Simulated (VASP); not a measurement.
Input:

```
CELL_PARAMETERS angstrom
      3.16148     0.00000     0.00000
      0.00000     3.16148     0.00000
      0.00000     0.00000     3.16148
ATOMIC_POSITIONS crystal
  Ho 0.00000 0.00000 0.00000
```

Computed with PBEsol GGA, VASP's PBE PAW potentials (set 64) (plane waves; VASP). Run with 480 eV cut-off, 10×10×10 Γ-centred mesh, first-order Methfessel-Paxton smearing of 0.10 eV, potentials Ho_3.

The 4f electrons are frozen in the core of the lanthanide potential, so the 4f levels and their magnetism are missing from this metal.

Each row applies one change to this cell, whose own stress is practically zero at these settings; at a fixed cut-off the stress holds a Pulay part, so it need not integrate to ΔE exactly. Stress is in GPa, positive when the cell is compressed.

```
change                             ΔE (meV/atom)    σxx    σyy    σzz  largest shear component, with its sign (GPa)  largest force (eV/Å)
---------------------------------  -------------  -----  -----  -----  --------------------------------------------  --------------------
none                                         0.0   0.00   0.00   0.00                                          0.00                 0.000
uniaxial strain of -1.0 % along z            0.9   0.07   0.07   0.90                                          0.00                 0.000
isotropic strain of -0.5 %                   0.8   0.54   0.54   0.54                                          0.00                 0.000
isotropic strain of -1.0 %                   3.2   1.10   1.10   1.10                                          0.00                 0.000
uniaxial strain of +3.0 % along y            7.9  -0.31  -2.34  -0.31                                          0.00                 0.000
isotropic strain of +1.5 %                     ?      ?      ?      ?                                             ?                     ?
isotropic strain of -3.0 %                     ?      ?      ?      ?                                             ?                     ?
isotropic strain of +3.0 %                  25.7  -2.63  -2.63  -2.63                                          0.00                 0.000
```

Q: Some entries are withheld; supply them.

A: 
- isotropic strain of +1.5 %, ΔE (meV/atom): 6.8
- isotropic strain of +1.5 %, σxx: -1.43
- isotropic strain of +1.5 %, σyy: -1.43
- isotropic strain of +1.5 %, σzz: -1.43
- isotropic strain of +1.5 %, largest shear component, with its sign (GPa): 0.00
- isotropic strain of +1.5 %, largest force (eV/Å): 0.000
- isotropic strain of -3.0 %, ΔE (meV/atom): 28.6
- isotropic strain of -3.0 %, σxx: 3.33
- isotropic strain of -3.0 %, σyy: 3.33
- isotropic strain of -3.0 %, σzz: 3.33
- isotropic strain of -3.0 %, largest shear component, with its sign (GPa): 0.00
- isotropic strain of -3.0 %, largest force (eV/Å): 0.000

Failed runs are left out, and for metals the shear rows, which the mesh's noise covers.

The structure was generated: Ho was put into the simple-cubic type (Pm-3m), which need not be its known phase.
